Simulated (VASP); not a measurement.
These are PBE GGA, VASP's PBE PAW potentials (set 64) (plane waves; VASP 6.6.1) values and carry that method's errors.

The input files of a VASP run:

### INCAR
```
LREAL = F
GGA = PE   ! PBE
LCHARG = F
LMAXMIX = 4
IBRION = 2
SYSTEM = YN
ALGO = Normal
PREC = Accurate
LASPH = T   ! aspherical one-centre terms
LWAVE = F
ISMEAR = 0
EDIFFG = -0.01   ! ionic stop
ISIF = 3   ! ions, shape and volume
SIGMA = 0.05   ! width (eV)
EDIFF = 1E-6   ! SCF stop (eV)
NELM = 100
NSW = 60   ! most ionic steps
ENCUT = 530
```

**KPOINTS**
```
Automatic mesh
0
Gamma
8 8 8
0 0 0
```

POSCAR:
```
YN
1
    0.0000000000     2.4400000000     2.4400000000
    2.4400000000     0.0000000000     2.4400000000
    2.4400000000     2.4400000000     0.0000000000
Y N
1 1
Direct
  0.0000000000   0.0000000000   0.0000000000
  0.5000000000   0.5000000000   0.5000000000
```

POTCAR, in this order: Y_sv N (PBE.64 set). Program: vasp_std.

Output

**OSZICAR**
```
       N       E                     dE             d eps       ncg     rms          rms(c)
DAV:   1     0.597017957332E+02    0.59702E+02   -0.89301E+03   696   0.136E+03
DAV:   2    -0.182704843204E+02   -0.77972E+02   -0.71834E+02   876   0.264E+02
DAV:   3    -0.217918189636E+02   -0.35213E+01   -0.34985E+01   888   0.498E+01
DAV:   4    -0.219187503033E+02   -0.12693E+00   -0.12686E+00   932   0.860E+00
DAV:   5    -0.219203702956E+02   -0.16200E-02   -0.16200E-02   840   0.968E-01    0.317E+01
DAV:   6    -0.183988595262E+02    0.35215E+01   -0.17978E+01   824   0.310E+01    0.326E+01
DAV:   7    -0.182431636343E+02    0.15570E+00   -0.13399E+00   856   0.882E+00    0.243E+01
DAV:   8    -0.182357547457E+02    0.74089E-02   -0.28097E-01   844   0.503E+00    0.907E+00
DAV:   9    -0.182232006132E+02    0.12554E-01   -0.47464E-02   852   0.186E+00    0.706E-01
DAV:  10    -0.182233451512E+02   -0.14454E-03   -0.79872E-04   856   0.284E-01    0.630E-01
DAV:  11    -0.182235608358E+02   -0.21568E-03   -0.97690E-04   788   0.343E-01    0.103E-01
DAV:  12    -0.182235470783E+02    0.13758E-04   -0.90721E-05   856   0.890E-02    0.134E-01
DAV:  13    -0.182235465502E+02    0.52801E-06   -0.33647E-06   776   0.183E-02
   1 F= -.18223547E+02 E0= -.18223539E+02  d E =-.182235E+02
       N       E                     dE             d eps       ncg     rms          rms(c)
DAV:   1    -0.183159861567E+02   -0.92439E-01   -0.20524E+00   956   0.123E+01    0.317E+00
DAV:   2    -0.182351703006E+02    0.80816E-01   -0.17169E-01   840   0.365E+00    0.134E+00
DAV:   3    -0.182185425982E+02    0.16628E-01   -0.10661E-01  1060   0.211E+00    0.149E+00
DAV:   4    -0.182194726118E+02   -0.93001E-03   -0.60819E-03   920   0.591E-01    0.999E-01
DAV:   5    -0.182225630996E+02   -0.30905E-02   -0.39782E-03  1132   0.379E-01    0.100E-01
DAV:   6    -0.182226498152E+02   -0.86716E-04   -0.53874E-04  1064   0.169E-01    0.927E-02
DAV:   7    -0.182226863857E+02   -0.36570E-04   -0.62385E-05   864   0.835E-02    0.536E-03
DAV:   8    -0.182226868571E+02   -0.47143E-06   -0.46135E-06   848   0.156E-02
   2 F= -.18222687E+02 E0= -.18222686E+02  d E =0.859693E-03
       N       E                     dE             d eps       ncg     rms          rms(c)
DAV:   1    -0.182529840308E+02   -0.30298E-01   -0.57531E-01   972   0.651E+00    0.168E+00
DAV:   2    -0.182305941912E+02    0.22390E-01   -0.44586E-02   832   0.184E+00    0.676E-01
DAV:   3    -0.182259149076E+02    0.46793E-02   -0.25920E-02  1072   0.108E+00    0.756E-01
DAV:   4    -0.182261074714E+02   -0.19256E-03   -0.18346E-03   952   0.320E-01    0.506E-01
DAV:   5    -0.182269213813E+02   -0.81391E-03   -0.10981E-03  1128   0.184E-01    0.484E-02
DAV:   6    -0.182269379248E+02   -0.16543E-04   -0.10876E-04  1044   0.801E-02    0.505E-02
DAV:   7    -0.182269594623E+02   -0.21538E-04   -0.20769E-05  1016   0.423E-02    0.263E-03
DAV:   8    -0.182269592117E+02    0.25061E-06   -0.11740E-06   588   0.834E-03
   3 F= -.18226959E+02 E0= -.18226956E+02  d E =-.341266E-02
```

### OUTCAR
```
------------------------ aborting loop because EDIFF is reached ----------------------------------------
  FORCE on cell =-STRESS in cart. coord.  units (eV):
  Direction    XX          YY          ZZ          XY          YZ          ZX
  --------------------------------------------------------------------------------------
  Total       -0.0005165     -0.0005165     -0.0005165     -0.0000000      0.0000000      0.0000000
  in kB       -0.0280501     -0.0280501     -0.0280501     -0.0000000      0.0000000      0.0000000
  external PRESSURE =      -0.0280501 kB  Pullay stress =       0.0000000 kB
  volume of cell :       29.50
      direct lattice vectors                 reciprocal lattice vectors
     0.000000000  2.452471799  2.452471799    -0.203875943  0.203875943  0.203875943
     2.452471799 -0.000000000  2.452471799     0.203875943 -0.203875943  0.203875943
     2.452471799  2.452471799  0.000000000     0.203875943  0.203875943 -0.203875943
 POSITION                                       TOTAL-FORCE (eV/Angst)
 -----------------------------------------------------------------------------------
      0.00000      0.00000      0.00000        -0.000000     -0.000000     -0.000000
      2.45247      2.45247      2.45247         0.000000      0.000000      0.000000
 -----------------------------------------------------------------------------------
    total drift:                                0.000000      0.000000      0.000000
  FREE ENERGIE OF THE ION-ELECTRON SYSTEM (eV)
  ---------------------------------------------------
  free  energy   TOTEN  =       -18.2269592117 eV

  energy  without entropy=      -18.2269536100  energy(sigma->0) =      -18.22695641

 reached required accuracy - stopping structural energy minimisation
```
(Selected blocks of OUTCAR.)

**CONTCAR**
```
YN
   1.00000000000000
     0.0000000000000000    2.4524717987982410    2.4524717987982410
     2.4524717987982410   -0.0000000000000000    2.4524717987982410
     2.4524717987982410    2.4524717987982410    0.0000000000000000
  Y               N
     1     1
Direct
     0.0000000000000000    0.0000000000000000    0.0000000000000000
     0.5000000000000000    0.5000000000000000    0.5000000000000000
```

The compound is YN in the rock salt structure. This run relaxes it. Symmetry was kept, so distortions that lower it aren't found.
